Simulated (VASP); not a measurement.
Level of theory: LDA (Ceperley-Alder, Perdew-Zunger), VASP's LDA PAW potentials (set 64) (plane waves; VASP 6.6.1).

A VASP calculation is set up with these files.

### KPOINTS
```
kpoints
0
Gamma
 5 5 5
0 0 0
```

POSCAR:
```
SiS2
1
   -2.7286887991     4.5654717883     2.7394690387
    2.7286887991    -4.5654717883     2.7394690387
    2.7286887991     4.5654717883    -2.7394690387
Si S
2 4
Direct
  0.7500000000   0.7500000000   0.0000000000
  0.2500000000   0.2500000000   0.0000000000
  0.8762748628   0.7861869329   0.6624617957
  0.1237251372   0.2138130671   0.3375382043
  0.6237251372   0.2861869329   0.9099120701
  0.3762748628   0.7138130671   0.0900879299
```

**INCAR**
```
# general
SYSTEM = SiS2
PREC   = Accurate
ENCUT  = 400   # plane-wave cut-off (eV)
LREAL  = F
LASPH  = T

# electronic loop
EDIFF  = 1E-6
NELM   = 100   # most electronic steps
ALGO   = Normal   # blocked Davidson

# smearing
ISMEAR = 0   # Gaussian
SIGMA  = 0.05

# ions
IBRION = 2
NSW    = 60
ISIF   = 3   # ions, shape and volume
EDIFFG = -0.02   # ionic stop

# output
LWAVE  = F
LCHARG = F
```

POTCAR, in this order: Si S (LDA.64 set). Program: vasp_std.

Question: Predict the energy per atom (σ→0), volume per atom.

Answer: 
```yaml
energy per atom (σ→0): -5.741 eV/atom
volume_per_atom: 22.61 Å^3/atom
```

### OSZICAR
```
...
       N       E                     dE             d eps       ncg     rms          rms(c)
DAV:   1    -0.344483460654E+02   -0.62561E-03   -0.11444E-01  1080   0.170E+00    0.222E-01
DAV:   2    -0.344482760898E+02    0.69976E-04   -0.51966E-03  1220   0.484E-01    0.102E-01
DAV:   3    -0.344480938395E+02    0.18225E-03   -0.19307E-04  1328   0.914E-02    0.627E-02
DAV:   4    -0.344480262804E+02    0.67559E-04   -0.23681E-04  1244   0.839E-02    0.223E-02
DAV:   5    -0.344480273147E+02   -0.10343E-05   -0.31833E-05  1220   0.360E-02    0.122E-02
DAV:   6    -0.344480268756E+02    0.43909E-06   -0.27531E-06   988   0.979E-03
  14 F= -.34448027E+02 E0= -.34448027E+02  d E =-.419448E-03
```

The structure comes from a computed database's SiS2 entry (Ibam); how it stands against other phases isn't given here. This run relaxes it. Symmetry was kept, so distortions that lower it aren't found. The start is the result of an earlier pass.
